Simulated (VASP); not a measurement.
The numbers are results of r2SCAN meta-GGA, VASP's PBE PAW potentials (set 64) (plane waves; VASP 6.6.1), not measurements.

Input for VASP

File POSCAR:
```
Mg2Si
1
    0.0000000000     3.1641760511     3.1958178116
    3.1958178116     0.0000000000     3.1958178116
    3.1958178116     3.1641760511     0.0000000000
Mg Si
2 1
Direct
  0.2500000000   0.2500000000   0.2500000000
  0.7500000000   0.7500000000   0.7500000000
  1.0000000000   1.0000000000   1.0000000000
```

### INCAR
```
# general
SYSTEM =Mg2Si
PREC   =Accurate
ENCUT  =480
LREAL  =.FALSE.   # projection in real space or not
LASPH  =.TRUE.   # aspherical one-centre terms

# electronic loop
EDIFF  =1E-7   # SCF stop (eV)
NELM   =100
ALGO   =Normal
LMIXTAU=.TRUE.

# smearing
ISMEAR =0   # Gaussian
SIGMA  =0.05   # width (eV)

# functional
METAGGA=R2SCAN

# ions
ISIF   =2   # forces and stress, cell fixed

# output
LWAVE  =.FALSE.
LCHARG =.FALSE.
```

### KPOINTS
```
Automatic mesh
0
Gamma
6 6 6
0 0 0
```

POTCAR, in this order: Mg Si (PBE.64 set). Program: vasp_std.

**Question.** What will the output report for the number of irreducible k-points (NKPTS), number of bands (NBANDS), largest plane-wave count, number of space-group operations, FFT grid (NGX, NGY, NGZ)?

**Answer.** 
```json
{
 "number of irreducible k-points (NKPTS)": "30",
 "number of bands (NBANDS)": "8",
 "largest_plane_wave_count": "1580",
 "number_of_space_group_operations": "16",
 "FFT grid (NGX, NGY, NGZ)": "32 × 32 × 32"
}
```

The compound is Mg2Si in the antifluorite structure. This cell was strained or had an atom moved on purpose.
